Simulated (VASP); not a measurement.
# YbAl3: structure and properties in VASP, part 6 of 11

Wanted: the relaxed cell of YbAl3 and its properties. The start is a computed cell from the Materials Project.

VASP 6.6.1, plane waves and PAW; the level of theory is named at each step.

Still holding for the runs below: This run allows spin, but its moments start at zero, where symmetry between the spins tends to hold them. Its electron count is odd, so without a moment it is a metal by construction. The k-mesh is coarse for a metal. DFT+U on an f shell has many metastable occupations, and no search among them was made.

So far. Step 6 (The orders side by side): All patterns lost their moments. Runs that ended non-magnetic differ by up to 6.4 meV an atom among themselves, which is the error from the unlike meshes of the cells. The session goes on with moments started at or near zero. Step 7 (Relaxing cell and atoms (PBEsol + U)): It ends with forces that vanish by symmetry and a pressure of -0.02 GPa. The relaxed cell has a = 4.203 Å (conventional setting).

## Step 8: Second relaxation

Level of this step: PBEsol, DFT+U (Yb f 5 eV), zero-moment start; plane waves and PAW (Yb, Al) (VASP).

The basis stayed that of the start cell while the cell moved. A rerun from the cell reached resets it; the error of the finite cutoff stays.

INCAR

```
SYSTEM = YbAl3
PREC = Accurate
ENCUT = 450
EDIFF = 1E-06
NELM = 150
ISMEAR = 1
SIGMA = 0.2
LREAL = .FALSE.
ALGO = Normal
GGA = PS
NBANDS = 24
ISPIN = 2
MAGMOM = 0 -0 -0 -0
LDAU = .TRUE.
LDAUTYPE = 2
LDAUL = 3 -1
LDAUU = 5 0
LDAUJ = 0 0
LDAUPRINT = 1
LASPH = .TRUE.
LMAXMIX = 6
AMIX = 0.2
BMIX = 1E-04
AMIX_MAG = 0.8
BMIX_MAG = 1E-04
LORBIT = 11
LWAVE = .FALSE.
LCHARG = .FALSE.
KPAR = 8
IBRION = 2
NSW = 60
ISIF = 3
EDIFFG = -0.01
```

POSCAR

```
YbAl3
1.0
    4.2031785022      0.0000000000      0.0000000000
    0.0000000000      4.2031785022      0.0000000000
    0.0000000000      0.0000000000      4.2031785022
Yb Al
1 3
Direct
    0.0000000000      0.0000000000      0.0000000000
    0.0000000000      0.5000000000      0.5000000000
    0.5000000000      0.5000000000      0.0000000000
    0.5000000000      0.0000000000      0.5000000000
```

KPOINTS

```
Automatic mesh
0
Gamma
5 5 5
0 0 0
```

PAW data sets: Yb and Al (PBE family, release 64).

Started as:

```console
mpirun -np 8 vasp_std
```

Log:

```text
[... set-up lines as in an earlier step ...]
 entering main loop
       N       E                     dE             d eps       ncg     rms          rms(c)
DAV:   1     0.156507668727E+03    0.15651E+03   -0.10101E+04  1376   0.715E+03
DAV:   2     0.680572108595E+01   -0.14970E+03   -0.14140E+03  1336   0.737E+02
DAV:   3    -0.135077076275E+02   -0.20313E+02   -0.19893E+02  1448   0.117E+02
DAV:   4    -0.165293321356E+02   -0.30216E+01   -0.30142E+01  1736   0.367E+01
DAV:   5    -0.169964069642E+02   -0.46707E+00   -0.46677E+00  1632   0.124E+01    0.347E+01
DAV:   6    -0.167516606658E+02    0.24475E+00   -0.13047E+00  1520   0.673E+01    0.272E+01
DAV:   7    -0.168056031706E+02   -0.53943E-01   -0.15289E+00  1280   0.768E+01    0.194E+01
DAV:   8    -0.166401640423E+02    0.16544E+00   -0.50560E-01  1720   0.367E+01    0.451E+00
DAV:   9    -0.166167044091E+02    0.23460E-01   -0.12902E-01  1680   0.114E+01    0.277E+00
DAV:  10    -0.166066405369E+02    0.10064E-01   -0.47831E-02  1656   0.446E+00    0.236E+00
DAV:  11    -0.166055141681E+02    0.11264E-02   -0.35025E-02  1496   0.126E+01    0.979E-01
DAV:  12    -0.166042893421E+02    0.12248E-02   -0.13259E-02  1440   0.772E+00    0.468E-01
DAV:  13    -0.166041234127E+02    0.16593E-03   -0.22091E-03  1768   0.126E+00    0.252E-01
DAV:  14    -0.166040944645E+02    0.28948E-04   -0.37360E-04  1864   0.326E-01    0.243E-01
DAV:  15    -0.166040105707E+02    0.83894E-04   -0.21104E-04  1648   0.906E-01    0.930E-02
DAV:  16    -0.166040107843E+02   -0.21358E-06   -0.64683E-05  1808   0.201E-01    0.649E-02
DAV:  17    -0.166040106869E+02    0.97356E-07   -0.13992E-05  1568   0.124E-01    0.382E-02
DAV:  18    -0.166040112247E+02   -0.53778E-06   -0.12251E-05  1392   0.427E-02    0.238E-02
DAV:  19    -0.166040111215E+02    0.10317E-06   -0.23354E-06  1168   0.216E-02
   1 F= -.16604011E+02 E0= -.16604740E+02  d E =-.166040E+02  mag=     0.0000
 curvature:   0.00 expect dE= 0.000E+00 dE for cont linesearch  0.000E+00
 trial: gam= 0.00000 g(F)=  0.000E+00 g(S)=  0.302E-04 ort = 0.000E+00 (trialstep = 0.100E+01)
 search vector abs. value=  0.302E-04
 reached required accuracy - stopping structural energy minimisation
```

It took 12 s on 8 MPI ranks of Intel Xeon 6975P-C (Granite Rapids), shared host; peak memory 1.7 GiB.

From OUTCAR (step 8):

```text
   ENCUT  =  450.0 eV  33.07 Ry    5.75 a.u.   7.27  7.27  7.27*2*pi/ulx,y,z

   NELECT =      33.0000    total number of electrons

atom =   1  type =  1  l = 3

 onsite density matrix

spin component  1

  0.9770  0.0000  0.0034 -0.0000  0.0000 -0.0000  0.0000
  0.0000  0.9684  0.0000 -0.0000  0.0000  0.0000 -0.0000
  0.0034  0.0000  0.9752  0.0000  0.0000 -0.0000 -0.0000
 -0.0000 -0.0000  0.0000  0.9797 -0.0000 -0.0000  0.0000
  0.0000  0.0000  0.0000 -0.0000  0.9752  0.0000 -0.0034
 -0.0000  0.0000 -0.0000 -0.0000  0.0000  0.9726  0.0000
  0.0000 -0.0000 -0.0000  0.0000 -0.0034  0.0000  0.9770

spin component  2

 occupancies and eigenvectors

  o =  0.9684  v =  0.0000  0.0000  0.0000  0.0000  0.0000  0.0000  0.0000  0.0000  1.0000 -0.0000 -0.0000 -0.0000  0.0000 -0.0000      0.0000  0.0000  0.0000  0.0000  0.0000  0.0000  0.0000  0.0000  0.0000  0.0000  0.0000  0.0000  0.0000  0.0000
  o =  0.9684  v =  0.0000  1.0000 -0.0000  0.0000  0.0000 -0.0000  0.0000  0.0000  0.0000  0.0000  0.0000  0.0000  0.0000  0.0000      0.0000  0.0000  0.0000  0.0000  0.0000  0.0000  0.0000  0.0000  0.0000  0.0000  0.0000  0.0000  0.0000  0.0000
  o =  0.9726  v =  0.0000  0.0000  0.0000  0.0000  0.0000  0.0000  0.0000  0.0000 -0.0000  0.0000  0.0000 -0.0248  0.9995 -0.0192      0.0000  0.0000  0.0000  0.0000  0.0000  0.0000  0.0000  0.0000  0.0000  0.0000  0.0000  0.0000  0.0000  0.0000
  o =  0.9726  v =  0.0000  0.0000  0.0000  0.0000  0.0000  0.0000  0.0000 -0.6124  0.0000  0.7906 -0.0000  0.0000 -0.0000  0.0000      0.0000  0.0000  0.0000  0.0000  0.0000  0.0000  0.0000  0.0000  0.0000  0.0000  0.0000  0.0000  0.0000  0.0000
  o =  0.9726  v =  0.0000  0.0000  0.0000  0.0000  0.0000  0.0000  0.0000  0.0000  0.0000 -0.0000 -0.0000  0.7902  0.0313  0.6121      0.0000  0.0000  0.0000  0.0000  0.0000  0.0000  0.0000  0.0000  0.0000  0.0000  0.0000  0.0000  0.0000  0.0000
  o =  0.9726  v =  0.0001  0.0000 -0.0001  0.0000 -0.0012  1.0000 -0.0009  0.0000  0.0000  0.0000  0.0000  0.0000  0.0000  0.0000      0.0000  0.0000  0.0000  0.0000  0.0000  0.0000  0.0000  0.0000  0.0000  0.0000  0.0000  0.0000  0.0000  0.0000
  o =  0.9726  v =  0.2297 -0.0000 -0.2965 -0.0000 -0.7329 -0.0014 -0.5677  0.0000  0.0000  0.0000  0.0000  0.0000  0.0000  0.0000      0.0000  0.0000  0.0000  0.0000  0.0000  0.0000  0.0000  0.0000  0.0000  0.0000  0.0000  0.0000  0.0000  0.0000
  o =  0.9726  v =  0.5677 -0.0000 -0.7329  0.0000  0.2965  0.0004  0.2297  0.0000  0.0000  0.0000  0.0000  0.0000  0.0000  0.0000      0.0000  0.0000  0.0000  0.0000  0.0000  0.0000  0.0000  0.0000  0.0000  0.0000  0.0000  0.0000  0.0000  0.0000
  o =  0.9797  v =  0.0000  0.0000  0.0000  0.0000  0.0000  0.0000  0.0000  0.0000  0.0000  0.0000  0.8598  0.3127 -0.0000 -0.4037      0.0000  0.0000  0.0000  0.0000  0.0000  0.0000  0.0000  0.0000  0.0000  0.0000  0.0000  0.0000  0.0000  0.0000
  o =  0.9797  v =  0.0000  0.0000  0.0000  0.0000  0.0000  0.0000  0.0000 -0.7906 -0.0000 -0.6124  0.0000 -0.0000  0.0000 -0.0000      0.0000  0.0000  0.0000  0.0000  0.0000  0.0000  0.0000  0.0000  0.0000  0.0000  0.0000  0.0000  0.0000  0.0000
  o =  0.9797  v =  0.0000  0.0000  0.0000  0.0000  0.0000  0.0000  0.0000  0.0000  0.0000 -0.0000  0.5106 -0.5265  0.0000  0.6797      0.0000  0.0000  0.0000  0.0000  0.0000  0.0000  0.0000  0.0000  0.0000  0.0000  0.0000  0.0000  0.0000  0.0000
  o =  0.9797  v =  0.0000  0.0000  0.0000 -0.9999  0.0095  0.0000 -0.0122  0.0000  0.0000  0.0000  0.0000  0.0000  0.0000  0.0000      0.0000  0.0000  0.0000  0.0000  0.0000  0.0000  0.0000  0.0000  0.0000  0.0000  0.0000  0.0000  0.0000  0.0000
  o =  0.9797  v =  0.7906  0.0000  0.6124  0.0000  0.0006 -0.0000 -0.0008  0.0000  0.0000  0.0000  0.0000  0.0000  0.0000  0.0000      0.0000  0.0000  0.0000  0.0000  0.0000  0.0000  0.0000  0.0000  0.0000  0.0000  0.0000  0.0000  0.0000  0.0000
  o =  0.9797  v =  0.0008 -0.0000  0.0006 -0.0155 -0.6123 -0.0000  0.7905  0.0000  0.0000  0.0000  0.0000  0.0000  0.0000  0.0000      0.0000  0.0000  0.0000  0.0000  0.0000  0.0000  0.0000  0.0000  0.0000  0.0000  0.0000  0.0000  0.0000  0.0000

 E-fermi :   5.6161

 spin component 1
 k-point     1 :       0.0000    0.0000    0.0000
  band No.  band energies     occupation
    ...
     13       4.5811      1.00000
     14       4.6678      1.00000
     15       5.0490      1.00023
     16       5.0490      1.00023
     17       5.0490      1.00023
     18       7.3619     -0.00000
     19       8.6544     -0.00000
     20       8.6544     -0.00000
     21       8.6544     -0.00000
     22      10.7824      0.00000
    ...

 k-point     2 :       0.2000    0.0000    0.0000
  band No.  band energies     occupation
    ...
     12       4.5859      1.00000
     13       4.5893      1.00000
     14       4.6608      1.00000
     15       4.9612      1.00002
     16       4.9612      1.00002
     17       5.6481      0.36648
     18       7.9643     -0.00000
     19       7.9643     -0.00000
     20       8.8046     -0.00000
     21       8.8334     -0.00000
    ...

  Total       -0.0288705     -0.0288705     -0.0288705      0.0000000     -0.0000000      0.0000000
  in kB       -0.6229187     -0.6229187     -0.6229187      0.0000000     -0.0000000      0.0000000
  external PRESSURE =      -0.6229187 kB  Pullay stress =       0.0000000 kB

 POSITION                                       TOTAL-FORCE (eV/Angst)
 -----------------------------------------------------------------------------------
      0.00000      0.00000      0.00000         0.000000      0.000000      0.000000
      0.00000      2.10159      2.10159         0.000000      0.000000      0.000000
      2.10159      2.10159      0.00000         0.000000      0.000000      0.000000
      2.10159      0.00000      2.10159         0.000000      0.000000      0.000000
 -----------------------------------------------------------------------------------
    total drift:                                0.000000      0.000000     -0.000000

  FREE ENERGIE OF THE ION-ELECTRON SYSTEM (eV)
  ---------------------------------------------------
  free  energy   TOTEN  =       -16.6040111215 eV

  energy  without entropy=      -16.6061977968  energy(sigma->0) =      -16.60474001

 magnetization (x)
# of ion       s       p       d       f       tot
--------------------------------------------------
    1       -0.000  -0.000  -0.000   0.000  -0.000
    2        0.000   0.000   0.000   0.000   0.000
    3        0.000   0.000   0.000   0.000   0.000
    4        0.000   0.000   0.000   0.000   0.000
--------------------------------------------------
tot          0.000   0.000  -0.000   0.000   0.000

[... 6 parts as in an earlier step ...]

[... 12 further parts left out ...]
```

Little changed from the start: no atom moved by 0.005 Å and no cell edge by 0.1 %.

Numbers from this step:

```yaml
free_energy_toten: -16.60 eV
energy_at_zero_smearing: -16.60 eV
pressure: -0.06229 GPa
scf_cycles_over_all_ionic_steps: 19
```

It ends with forces that vanish by symmetry and a pressure of -0.06 GPa. The volume moved by under 0.01 %: the run met its threshold at the first step.

(Part 6 of 11 ends here.)

[Lines on the potential files, build, host, timing and source positions are cut from VASP's logs without a mark.]

[Logs are printed without paths, hosts, clocks, repeated set-up lines and the standing remarks that a program may print on its own settings, such as how far it seeks lower states.]

[Hosts, paths, dates, database ids (printed as entryN), source tags and the programs' standing remarks are cut or masked in the printed files.]

[A measured line is paired with the nearest computed mode of its activity, which favours agreement.]

[In band tables of VASP the shares of atoms and orbitals are scaled to a sum of 1 inside the atoms' spheres.]
